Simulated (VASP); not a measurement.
```
CELL_PARAMETERS angstrom
      0.00000     2.07000     2.07000
      2.07000     0.00000     2.07000
      2.07000     2.07000     0.00000
ATOMIC_POSITIONS crystal
  V  0.00000 0.00000 0.00000
  N  0.50000 0.50000 0.50000
```

All values below come from r2SCAN meta-GGA, VASP's PBE PAW potentials (set 64) (plane waves; VASP 6.6.1). Run with 520 eV cut-off, 14×14×14 Γ-centred mesh, first-order Methfessel-Paxton smearing of 0.10 eV, potentials V_sv N.

Energy and stress use the plane-wave basis of the starting cell.

**Question.** The ions, cell shape and volume are relaxed. Which structure does the run end with?

**Answer.** 
```
CELL_PARAMETERS angstrom
      0.00000     2.05320     2.05320
      2.05320     0.00000     2.05320
      2.05320     2.05320     0.00000
ATOMIC_POSITIONS crystal
  V  0.00000 0.00000 0.00000
  N  0.50000 0.50000 0.50000
```
Space group Fm-3m (225), at a tolerance of 0.03 Å.

**Question.** How do energy and volume change from the first to the last step?

**Answer.** The energy (σ→0) changes by -5.5 meV/atom and the volume by -2.4 %, in 3 ionic steps.

The compound is VN in the rock salt structure, which distorts at low temperature. This run relaxes it. Symmetry was kept, so distortions that lower it aren't found. The run is not spin-polarised, so no magnetic state was tried. VASP warned that the highest band is occupied, so more bands are needed.
